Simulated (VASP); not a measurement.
WS₂ (2H layered) is relaxed at rising pressure, each step from the one before. Symmetry mostly holds the structure type, and other phases were not tried. The 45 GPa step has a denser mesh and another smearing (first-order Methfessel–Paxton, 0.1 eV) than the others, which can leave a small step in the series.

WS₂ is taken in the hexagonal space group P6₃/mmc (No. 194), Pearson symbol hP6. Cell: a = 3.1891 Å, b = 3.1891 Å, c = 13.8603 Å, α = 90.00°, β = 90.00°, γ = 120.00°. W on 2c has 6 S at 2.420 Å (trigonal prismatic). S on 4f is surrounded by 3 W at 2.420 Å (trigonal pyramidal). (Neighbours: up to the widest gap in distance over summed covalent radii, below 1.35, at either atom; cation-cation and far metal-metal contacts left out.)

These are PBE GGA, VASP's PBE PAW potentials (set 64) (plane waves; VASP 6.6.1) values and carry that method's errors. Run with 500 eV cut-off, 8×8×2 Γ-centred mesh, Gaussian smearing of 0.050 eV (mesh and smearing up to 30 GPa), potentials W_sv S.

Without a dispersion term in the relaxation, distances and binding between the weakly bound layers, chains or molecules are unreliable, and so is what depends on them.

```
P (GPa)  V (Å³/atom)  H − H(0) (eV/atom)  space group   k-mesh
-------  -----------  ------------------  -----------  -------
0              20.35               0.000     P6_3/mmc    8×8×2
10             16.24               1.094     P6_3/mmc    8×8×2
20             15.06               2.069     P6_3/mmc    8×8×2
30             14.27               2.984     P6_3/mmc    8×8×2
45             13.38               4.276     P6_3/mmc  12×12×3
```

Pressures at which the relaxation failed are left out.

The compound is WS2 in the 2H layered structure.
